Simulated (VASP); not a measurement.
# Adsorption sites of CO on Ir(111), part 2 of 3

Where does CO sit on Ir(111), and how strongly does it bind?

VASP 6.6.1, plane waves and PAW; the level of theory is named at each step.

So far. Step 8 (Potential and states with the adsorbate, site ontop): The vacuum level lies 5.77 eV above the Fermi level at the upper face; the two faces differ by 0.24 eV, the step that the slab's dipole of 0.034 e·Å makes.

### 9. Relaxing the adsorbate, site bridge

Contents of INCAR:

```
SYSTEM = Ir12CO
PREC = Normal
ENCUT = 440
EDIFF = 1E-05
NELM = 120
ISMEAR = 1
SIGMA = 0.15
LREAL = Auto
ALGO = Fast
GGA = PS
NBANDS = 73
LASPH = .TRUE.
LORBIT = 11
LWAVE = .FALSE.
LCHARG = .FALSE.
KPAR = 4
IBRION = 2
NSW = 50
ISIF = 2
EDIFFG = -0.03
POTIM = 0.4
MAXMIX = 40
IDIPOL = 3
LDIPOL = .TRUE.
DIPOL = 0.5 0.5 0.527
```

Contents of POSCAR:

```
Ir12CO
1.0
    5.4212477360      0.0000000000      0.0000000000
    2.7106238680      4.6949382596      0.0000000000
    0.0000000000      0.0000000000     19.4264302408
Ir C O
12 1 1
Selective dynamics
Direct
    0.1666666700      0.1666666700      0.3860719600  F F F
    0.6666666700      0.1666666700      0.3860719600  F F F
    0.1666666700      0.6666666700      0.3860719600  F F F
    0.6666666700      0.6666666700      0.3860719600  F F F
    0.8333333300      0.3333333300      0.4969210300  T T T
    0.3333333300      0.3333333300      0.4969210300  T T T
    0.8333333300      0.8333333300      0.4969210300  T T T
    0.3333333300      0.8333333300      0.4969210300  T T T
    0.0000000000      0.0000000000      0.6077600200  T T T
    0.5000000000      0.0000000000      0.6077600200  T T T
    0.0000000000      0.5000000000      0.6077600200  T T T
    0.5000000000      0.5000000000      0.6077600200  T T T
    0.2500000000      0.0000000000      0.6798267800  T T T
    0.2500000000      0.0000000000      0.7390244800  T T T
```

Contents of KPOINTS:

```
Automatic mesh
0
Gamma
6 6 1
0 0 0
```

Potentials, in the order of the species: Ir, C and O (PBE family, release 64).

Command:

```bash
> mpirun -np 4 vasp_std
```

The job ended after 24 min (4 MPI ranks of AMD EPYC 7R43, shared host; peak memory 1.8 GiB).

The run keeps the 2 symmetry operations of its start, so it cannot find a distortion of lower symmetry.

Relaxation path (22 of 36):

| step | energy less that of the first step (eV) | largest force (eV/Å) |
| --- | --- | --- |
| 1 | 0.0000 | 4.4549 |
| 3 | -0.1106 | 3.1493 |
| 4 | -0.2331 | 1.4049 |
| 6 | -0.2658 | 2.9902 |
| 8 | -0.3008 | 1.0898 |
| 9 | -0.3148 | 0.6121 |
| 11 | -0.3464 | 0.3221 |
| 13 | -0.3714 | 0.5257 |
| 14 | -0.3729 | 0.8256 |
| 16 | -0.3838 | 0.2236 |
| 18 | -0.3861 | 0.2120 |
| 19 | -0.3870 | 0.1496 |
| 21 | -0.3886 | 0.2240 |
| 23 | -0.3897 | 0.1315 |
| 24 | -0.3901 | 0.0614 |
| 26 | -0.3904 | 0.0675 |
| 28 | -0.3906 | 0.0505 |
| 29 | -0.3907 | 0.0562 |
| 31 | -0.3908 | 0.1011 |
| 33 | -0.3909 | 0.0389 |
| 34 | -0.3910 | 0.0539 |
| 36 | -0.3911 | 0.0282 |

The atoms that moved most (Å):

| atom | dx | dy | dz | length |
| --- | --- | --- | --- | --- |
| O14 | 0.000 | -0.034 | 0.252 | 0.254 |
| C13 | 0.000 | -0.008 | 0.219 | 0.219 |
| Ir9 | -0.006 | 0.027 | 0.087 | 0.091 |
| Ir10 | 0.006 | 0.027 | 0.087 | 0.091 |
| Ir11 | 0.000 | 0.047 | -0.010 | 0.048 |
| Ir12 | 0.000 | -0.023 | 0.002 | 0.023 |
| Ir8 | 0.000 | 0.007 | 0.015 | 0.016 |
| Ir7 | 0.000 | 0.002 | -0.009 | 0.009 |

The relaxed structure:

```cif
data_structure
_symmetry_space_group_name_H-M 'P 1'
_symmetry_Int_Tables_number 1
_cell_length_a 5.4212
_cell_length_b 5.4212
_cell_length_c 19.4264
_cell_angle_alpha 90.000
_cell_angle_beta 90.000
_cell_angle_gamma 60.000
_cell_volume 494.45
loop_
_atom_site_label
_atom_site_type_symbol
_atom_site_fract_x
_atom_site_fract_y
_atom_site_fract_z
_atom_site_occupancy
Ir1 Ir 0.16667 0.16667 0.38607 1
Ir2 Ir 0.66667 0.16667 0.38607 1
Ir3 Ir 0.16667 0.66667 0.38607 1
Ir4 Ir 0.66667 0.66667 0.38607 1
Ir5 Ir 0.83250 0.33430 0.49698 1
Ir6 Ir 0.33320 0.33430 0.49698 1
Ir7 Ir 0.83317 0.83367 0.49647 1
Ir8 Ir 0.33262 0.83477 0.49768 1
Ir9 Ir 0.99600 0.00567 0.61225 1
Ir10 Ir 0.49833 0.00567 0.61225 1
Ir11 Ir 0.99503 0.50994 0.60724 1
Ir12 Ir 0.50243 0.49515 0.60787 1
C13 C 0.25085 0.99829 0.69109 1
O14 O 0.25357 0.99286 0.75200 1
```

The run ended after 36 ionic steps, 0.391 eV below its first step, once the forces on the free atoms met EDIFFG = -0.03.

### 10. Potential and states with the adsorbate, site bridge

Contents of INCAR:

```
SYSTEM = Ir12CO
PREC = Normal
ENCUT = 440
EDIFF = 1E-06
NELM = 120
ISMEAR = 1
SIGMA = 0.15
LREAL = Auto
ALGO = Fast
GGA = PS
NBANDS = 73
LASPH = .TRUE.
LORBIT = 11
LWAVE = .FALSE.
LCHARG = .FALSE.
KPAR = 4
IDIPOL = 3
LDIPOL = .TRUE.
DIPOL = 0.5 0.5 0.53
LVHAR = .TRUE.
LVACPOTAV = .TRUE.
NEDOS = 1500
```

Contents of POSCAR:

```
Ir12CO
1.0
    5.4212477360      0.0000000000      0.0000000000
    2.7106238680      4.6949382596      0.0000000000
    0.0000000000      0.0000000000     19.4264302408
Ir C O
12 1 1
Selective dynamics
Direct
    0.1666666700      0.1666666700      0.3860719600  F F F
    0.6666666700      0.1666666700      0.3860719600  F F F
    0.1666666700      0.6666666700      0.3860719600  F F F
    0.6666666700      0.6666666700      0.3860719600  F F F
    0.8324959545      0.3343012325      0.4969804217  T T T
    0.3332028031      0.3343012325      0.4969804217  T T T
    0.8331671916      0.8336656067      0.4964714157  T T T
    0.3326161462      0.8347676976      0.4976841538  T T T
    0.9959959489      0.0056740035      0.6122515829  T T T
    0.4983300475      0.0056740035      0.6122515829  T T T
    0.9950300822      0.5099398356      0.6072431461  T T T
    0.5024267628      0.4951464745      0.6078705130  T T T
    0.2508525547      0.9982948906      0.6910865877  T T T
    0.2535689153      0.9928621694      0.7519997389  T T T
```

KPOINTS is that of step 9.

Command:

```bash
> mpirun -np 4 vasp_std
```

Elapsed: 2.9 min, on 4 MPI ranks; peak memory 1.6 GiB; 11 min of CPU time.

Zero at the Fermi level. Planar average of the electrostatic potential against height:

| height (Å) | planar average of the electrostatic potential (eV) |
| --- | --- |
| 0.0 | 6.52 |
| 0.5 | 6.21 |
| 1.0 | 5.58 |
| 1.5 | 5.58 |
| 2.0 | 5.58 |
| 2.5 | 5.58 |
| 3.0 | 5.58 |
| 3.5 | 5.58 |
| 4.0 | 5.58 |
| 4.5 | 5.56 |
| 5.0 | 5.50 |
| 5.5 | 5.24 |
| 6.0 | 4.21 |
| 6.5 | 0.136 |
| 7.0 | -10.9 |
| 7.5 | -18.0 |
| 8.0 | -11.4 |
| 8.5 | -2.62 |
| 9.0 | -8.26 |
| 9.5 | -17.8 |
| 10.0 | -15.1 |
| 10.5 | -4.30 |
| 11.0 | -4.02 |
| 11.5 | -14.5 |
| 12.0 | -17.3 |
| 12.5 | -7.52 |
| 13.0 | 0.00396 |
| 13.5 | 1.60 |
| 14.0 | 3.75 |
| 14.5 | 3.07 |
| 15.0 | 4.65 |
| 15.5 | 6.29 |
| 16.0 | 6.49 |
| 16.5 | 6.52 |
| 17.0 | 6.52 |
| 17.5 | 6.52 |
| 18.0 | 6.52 |
| 18.5 | 6.52 |
| 19.0 | 6.52 |

The map of layer states is cut here 0.5 eV above the Fermi level, so it leaves out the states above that.

At the end the adsorbate's closest contact with the slab is C-Ir at 2.05 Å, 1.36 Å to the side of the slab's atom, and its lowest atom lies 1.53 Å above the highest atom of the slab.

The vacuum level lies 6.52 eV above the Fermi level at the upper face; the two faces differ by 0.94 eV, the step that the slab's dipole of 0.131 e·Å makes.

VASP counts the dipole in electrons times Å, so a positive number points the physical dipole along −c.

The program found no field-free point at its default tolerance, but its printed level agrees with the flat part of the planar average.

On this mesh the fine structure of the density of states is sampling noise, and high empty states may be cut by the number of bands.

### 11. Relaxing the adsorbate, site fcc

Contents of INCAR:

```
SYSTEM = Ir12CO
PREC = Normal
ENCUT = 440
EDIFF = 1E-05
NELM = 120
ISMEAR = 1
SIGMA = 0.15
LREAL = Auto
ALGO = Fast
GGA = PS
NBANDS = 73
LASPH = .TRUE.
LORBIT = 11
LWAVE = .FALSE.
LCHARG = .FALSE.
KPAR = 4
IBRION = 2
NSW = 50
ISIF = 2
EDIFFG = -0.03
POTIM = 0.4
MAXMIX = 40
IDIPOL = 3
LDIPOL = .TRUE.
DIPOL = 0.5 0.5 0.525
```

Contents of POSCAR:

```
Ir12CO
1.0
    5.4212477360      0.0000000000      0.0000000000
    2.7106238680      4.6949382596      0.0000000000
    0.0000000000      0.0000000000     19.4264302408
Ir C O
12 1 1
Selective dynamics
Direct
    0.1666666700      0.1666666700      0.3860719600  F F F
    0.6666666700      0.1666666700      0.3860719600  F F F
    0.1666666700      0.6666666700      0.3860719600  F F F
    0.6666666700      0.6666666700      0.3860719600  F F F
    0.8333333300      0.3333333300      0.4969210300  T T T
    0.3333333300      0.3333333300      0.4969210300  T T T
    0.8333333300      0.8333333300      0.4969210300  T T T
    0.3333333300      0.8333333300      0.4969210300  T T T
    0.0000000000      0.0000000000      0.6077600200  T T T
    0.5000000000      0.0000000000      0.6077600200  T T T
    0.0000000000      0.5000000000      0.6077600200  T T T
    0.5000000000      0.5000000000      0.6077600200  T T T
    0.1666666700      0.1666666700      0.6669577200  T T T
    0.1666666700      0.1666666700      0.7261554200  T T T
```

KPOINTS is that of step 10.

Command:

```bash
> mpirun -np 4 vasp_std
```

Wall time 18 min (4 MPI ranks); peak memory 1.6 GiB; 71 min of CPU time.

Step by step (22 of 44):

| step | energy less that of the first step (eV) | largest force (eV/Å) |
| --- | --- | --- |
| 1 | 0.0000 | 6.6790 |
| 3 | -0.4085 | 5.7822 |
| 5 | -0.7677 | 1.1222 |
| 7 | -0.8645 | 2.8457 |
| 9 | -0.9163 | 1.0775 |
| 11 | -0.9750 | 0.7600 |
| 13 | -0.9972 | 0.7036 |
| 15 | -1.0455 | 0.8015 |
| 17 | -1.0541 | 0.6093 |
| 19 | -1.0578 | 0.7183 |
| 21 | -1.0628 | 0.1974 |
| 24 | -1.0694 | 0.3175 |
| 26 | -1.0701 | 0.1928 |
| 28 | -1.0705 | 0.1550 |
| 30 | -1.0725 | 0.1048 |
| 32 | -1.0726 | 0.1286 |
| 34 | -1.0728 | 0.0954 |
| 36 | -1.0731 | 0.0770 |
| 38 | -1.0731 | 0.0587 |
| 40 | -1.0732 | 0.0465 |
| 42 | -1.0732 | 0.0818 |
| 44 | -1.0733 | 0.0279 |

The atoms that moved most (Å):

| atom | dx | dy | dz | length |
| --- | --- | --- | --- | --- |
| O14 | 0.000 | 0.000 | 0.375 | 0.375 |
| C13 | 0.000 | 0.000 | 0.331 | 0.331 |
| Ir10 | 0.019 | -0.011 | 0.058 | 0.062 |
| Ir11 | 0.000 | 0.022 | 0.058 | 0.062 |
| Ir9 | -0.019 | -0.011 | 0.058 | 0.062 |
| Ir7 | 0.000 | 0.000 | -0.038 | 0.038 |
| Ir12 | 0.000 | 0.000 | -0.009 | 0.009 |
| Ir6 | 0.000 | 0.000 | 0.006 | 0.006 |

The relaxed structure:

```cif
data_structure
_symmetry_space_group_name_H-M 'P 1'
_symmetry_Int_Tables_number 1
_cell_length_a 5.4212
_cell_length_b 5.4212
_cell_length_c 19.4264
_cell_angle_alpha 90.000
_cell_angle_beta 90.000
_cell_angle_gamma 60.000
_cell_volume 494.45
loop_
_atom_site_label
_atom_site_type_symbol
_atom_site_fract_x
_atom_site_fract_y
_atom_site_fract_z
_atom_site_occupancy
Ir1 Ir 0.16667 0.16667 0.38607 1
Ir2 Ir 0.66667 0.16667 0.38607 1
Ir3 Ir 0.16667 0.66667 0.38607 1
Ir4 Ir 0.66667 0.66667 0.38607 1
Ir5 Ir 0.83326 0.33337 0.49721 1
Ir6 Ir 0.33337 0.33337 0.49721 1
Ir7 Ir 0.83333 0.83333 0.49495 1
Ir8 Ir 0.33337 0.83326 0.49721 1
Ir9 Ir 0.99765 0.99765 0.61072 1
Ir10 Ir 0.50470 0.99765 0.61072 1
Ir11 Ir 0.99765 0.50470 0.61072 1
Ir12 Ir 0.50000 0.50000 0.60730 1
C13 C 0.16667 0.16667 0.68399 1
O14 O 0.16667 0.16667 0.74547 1
```

The run ended after 44 ionic steps, 1.073 eV below its first step, once the forces on the free atoms met EDIFFG = -0.03.

### 12. Potential and states with the adsorbate, site fcc

Contents of INCAR:

```
SYSTEM = Ir12CO
PREC = Normal
ENCUT = 440
EDIFF = 1E-06
NELM = 120
ISMEAR = 1
SIGMA = 0.15
LREAL = Auto
ALGO = Fast
GGA = PS
NBANDS = 73
LASPH = .TRUE.
LORBIT = 11
LWAVE = .FALSE.
LCHARG = .FALSE.
KPAR = 4
IDIPOL = 3
LDIPOL = .TRUE.
DIPOL = 0.5 0.5 0.529
LVHAR = .TRUE.
LVACPOTAV = .TRUE.
NEDOS = 1500
```

Contents of POSCAR:

```
Ir12CO
1.0
    5.4212477360      0.0000000000      0.0000000000
    2.7106238680      4.6949382596      0.0000000000
    0.0000000000      0.0000000000     19.4264302408
Ir C O
12 1 1
Selective dynamics
Direct
    0.1666666700      0.1666666700      0.3860719600  F F F
    0.6666666700      0.1666666700      0.3860719600  F F F
    0.1666666700      0.6666666700      0.3860719600  F F F
    0.6666666700      0.6666666700      0.3860719600  F F F
    0.8332623198      0.3333688351      0.4972130423  T T T
    0.3333688351      0.3333688351      0.4972130423  T T T
    0.8333333300      0.8333333300      0.4949468280  T T T
    0.3333688351      0.8332623198      0.4972130423  T T T
    0.9976477773      0.9976477773      0.6107233820  T T T
    0.5047044454      0.9976477773      0.6107233820  T T T
    0.9976477773      0.5047044454      0.6107233820  T T T
    0.5000000000      0.5000000000      0.6073011571  T T T
    0.1666666700      0.1666666700      0.6839946081  T T T
    0.1666666700      0.1666666700      0.7454697801  T T T
```

KPOINTS is that of step 11.

Command:

```bash
> mpirun -np 4 vasp_std
```

The job ended after 93 s (4 MPI ranks; peak memory 1.3 GiB).

Zero at the Fermi level. The planar average of the electrostatic potential by height:

| height (Å) | planar average of the electrostatic potential (eV) |
| --- | --- |
| 0.0 | 6.51 |
| 0.5 | 6.01 |
| 1.0 | 5.57 |
| 1.5 | 5.57 |
| 2.0 | 5.57 |
| 2.5 | 5.57 |
| 3.0 | 5.57 |
| 3.5 | 5.57 |
| 4.0 | 5.56 |
| 4.5 | 5.55 |
| 5.0 | 5.48 |
| 5.5 | 5.23 |
| 6.0 | 4.19 |
| 6.5 | 0.102 |
| 7.0 | -10.9 |
| 7.5 | -18.0 |
| 8.0 | -11.4 |
| 8.5 | -2.73 |
| 9.0 | -8.47 |
| 9.5 | -17.9 |
| 10.0 | -15.0 |
| 10.5 | -4.18 |
| 11.0 | -4.01 |
| 11.5 | -14.6 |
| 12.0 | -17.3 |
| 12.5 | -7.71 |
| 13.0 | -0.660 |
| 13.5 | 1.70 |
| 14.0 | 3.72 |
| 14.5 | 3.16 |
| 15.0 | 5.37 |
| 15.5 | 6.37 |
| 16.0 | 6.49 |
| 16.5 | 6.51 |
| 17.0 | 6.51 |
| 17.5 | 6.51 |
| 18.0 | 6.51 |
| 18.5 | 6.51 |
| 19.0 | 6.51 |

The map of layer states is cut here 0.5 eV above the Fermi level, so it leaves out the states above that.

At the end the adsorbate's closest contact with the slab is C-Ir at 2.13 Å, 1.59 Å to the side of the slab's atom, and its lowest atom lies 1.42 Å above the highest atom of the slab.

The vacuum level lies 6.51 eV above the Fermi level at the upper face; the two faces differ by 0.94 eV, the step that the slab's dipole of 0.132 e·Å makes.

VASP counts the dipole in electrons times Å, so a positive number points the physical dipole along −c.

The program found no field-free point at its default tolerance, but its printed level agrees with the flat part of the planar average.

On this mesh the fine structure of the density of states is sampling noise, and high empty states may be cut by the number of bands.

### 13. Relaxing the adsorbate, site hcp

Contents of INCAR:

```
SYSTEM = Ir12CO
PREC = Normal
ENCUT = 440
EDIFF = 1E-05
NELM = 120
ISMEAR = 1
SIGMA = 0.15
LREAL = Auto
ALGO = Fast
GGA = PS
NBANDS = 73
LASPH = .TRUE.
LORBIT = 11
LWAVE = .FALSE.
LCHARG = .FALSE.
KPAR = 4
IBRION = 2
NSW = 50
ISIF = 2
EDIFFG = -0.03
POTIM = 0.4
MAXMIX = 40
IDIPOL = 3
LDIPOL = .TRUE.
DIPOL = 0.5 0.5 0.525
```

Contents of POSCAR:

```
Ir12CO
1.0
    5.4212477360      0.0000000000      0.0000000000
    2.7106238680      4.6949382596      0.0000000000
    0.0000000000      0.0000000000     19.4264302408
Ir C O
12 1 1
Selective dynamics
Direct
    0.1666666700      0.1666666700      0.3860719600  F F F
    0.6666666700      0.1666666700      0.3860719600  F F F
    0.1666666700      0.6666666700      0.3860719600  F F F
    0.6666666700      0.6666666700      0.3860719600  F F F
    0.8333333300      0.3333333300      0.4969210300  T T T
    0.3333333300      0.3333333300      0.4969210300  T T T
    0.8333333300      0.8333333300      0.4969210300  T T T
    0.3333333300      0.8333333300      0.4969210300  T T T
    0.0000000000      0.0000000000      0.6077600200  T T T
    0.5000000000      0.0000000000      0.6077600200  T T T
    0.0000000000      0.5000000000      0.6077600200  T T T
    0.5000000000      0.5000000000      0.6077600200  T T T
    0.3333333300      0.3333333300      0.6669577200  T T T
    0.3333333300      0.3333333300      0.7261554200  T T T
```

KPOINTS is that of step 12.

Command:

```bash
> mpirun -np 4 vasp_std
```

The job ended after 15 min (4 MPI ranks; peak memory 1.6 GiB).

(Continued in part 3 of 3.)

[Lines on the potential files, build, host, timing and source positions are cut from VASP's logs without a mark.]

[Logs are printed without paths, hosts, clocks, repeated set-up lines and the standing remarks that a program may print on its own settings, such as how far it seeks lower states.]

[Hosts, paths, dates, database ids (printed as entryN), source tags and the programs' standing remarks are cut or masked in the printed files.]

[Runs that stopped without an error message from VASP are left out.]

[In band tables of VASP the shares of atoms and orbitals are scaled to a sum of 1 inside the atoms' spheres.]
